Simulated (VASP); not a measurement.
Input:

```xyz
8
Lattice="3.0805 0.0000 0.0000 -1.5403 2.6678 0.0000 0.0000 0.0000 10.0848" Properties=species:S:1:pos:R:3 pbc="T T T"
Si     0.0090    -0.0048    -0.0325
Si    -0.0073    -0.0423     5.0313
Si     1.4923     0.8882     7.5458
Si     0.0141     1.7346     2.4308
C     -0.0039     0.0580     8.2013
C      0.0086     0.0473     3.1701
C      1.5712     0.8568     5.6863
C     -0.0034     1.7978     0.7553
```

All values below come from PBE GGA, VASP's PBE PAW potentials (set 64) (plane waves; VASP). Numerical set-up: 400 eV cut-off, 8×8×2 Γ-centred mesh, Gaussian smearing of 0.050 eV, potentials Si C.

At this cut-off the stress carries a Pulay error, which pulls relaxed volumes low.

Give the stress tensor in GPa (positive for a compressed cell).

```
-0.24   0.04  -0.71
 0.04  -0.59  -2.29
-0.71  -2.29  13.63
```
The pressure is its mean diagonal, 4.26 GPa.

The structure was generated: SiC was put into an ordered model structure, which need not be its known phase. The cell was not relaxed at this level, atoms are displaced from their ideal sites.
